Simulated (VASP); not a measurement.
Data:

```
ZnTe
1.0
    0.00000     3.08772     3.08772
    3.08772     0.00000     3.08772
    3.08772     3.08772     0.00000
Zn Te
1 1
Direct
  0.00000   0.00000   0.00000
  0.25000   0.25000   0.25000
```

Level of theory: PBE GGA, VASP's PBE PAW potentials (set 64) (plane waves; VASP). Numerical set-up: 480 eV cut-off, 8×8×8 Γ-centred mesh, Gaussian smearing of 0.050 eV, potentials Zn Te.

Unless said otherwise, spin-orbit coupling is left out, though it shifts the bands of the heavy elements here.

Each row applies one change to this cell, which was relaxed at other settings and keeps the small stress of the first row; at a fixed cut-off the stress holds a Pulay part, so it need not integrate to ΔE exactly. Stress is in GPa, positive when the cell is compressed; gaps are those on the k-mesh, and 0.00 means metallic.

```json
[
 {"change": "none", "ΔE (meV/atom)": "0.0", "σxx": "0.14", "σyy": "0.14", "σzz": "0.14", "largest shear component, with its sign (GPa)": "0.00", "largest force (eV/Å)": "0.000", "gap (eV)": "1.08"},
 {"change": "atom 2 (Te) moved by 0.075 Å along x", "ΔE (meV/atom)": "6.4", "σxx": "0.19", "σyy": "0.26", "σzz": "0.26", "largest shear component, with its sign (GPa)": "-0.90", "largest force (eV/Å)": "0.343", "gap (eV)": "1.00"},
 {"change": "isotropic strain of -3.0 %", "ΔE (meV/atom)": "39.2", "σxx": "5.11", "σyy": "5.11", "σzz": "5.11", "largest shear component, with its sign (GPa)": "0.00", "largest force (eV/Å)": "0.000", "gap (eV)": "1.52"},
 {"change": "shear strain γ_xy = -1.0 %", "ΔE (meV/atom)": "0.4", "σxx": "0.15", "σyy": "0.15", "σzz": "0.14", "largest shear component, with its sign (GPa)": "0.41", "largest force (eV/Å)": "0.044", "gap (eV)": "1.07"},
 {"change": "uniaxial strain of -4.0 % along z", "ΔE (meV/atom)": "10.9", "σxx": "1.73", "σyy": "1.73", "σzz": "2.83", "largest shear component, with its sign (GPa)": "0.00", "largest force (eV/Å)": "0.000", "gap (eV)": "1.17"},
 {"change": "atom 1 (Zn) moved by -0.200 Å along x", "ΔE (meV/atom)": "45.4", "σxx": "0.46", "σyy": "1.02", "σzz": "1.02", "largest shear component, with its sign (GPa)": "-2.45", "largest force (eV/Å)": "0.900", "gap (eV)": "0.90"},
 {"change": "isotropic strain of -1.0 %", "ΔE (meV/atom)": "4.7", "σxx": "1.56", "σyy": "1.56", "σzz": "1.56", "largest shear component, with its sign (GPa)": "0.00", "largest force (eV/Å)": "0.000", "gap (eV)": "1.22"},
 {"change": "uniaxial strain of +3.0 % along x", "ΔE (meV/atom)": "4.2", "σxx": "-1.70", "σyy": "-0.78", "σzz": "-0.78", "largest shear component, with its sign (GPa)": "0.00", "largest force (eV/Å)": "0.000", "gap (eV)": "0.91"},
 {"change": "biaxial strain of +1.0 % in the yz plane", "ΔE (meV/atom)": "1.2", "σxx": "-0.51", "σyy": "-0.79", "σzz": "-0.79", "largest shear component, with its sign (GPa)": "0.00", "largest force (eV/Å)": "0.000", "gap (eV)": "0.97"}
]
```

Failed runs are left out, and for metals the shear rows, which the mesh's noise covers.

The compound is ZnTe in the zinc blende structure.
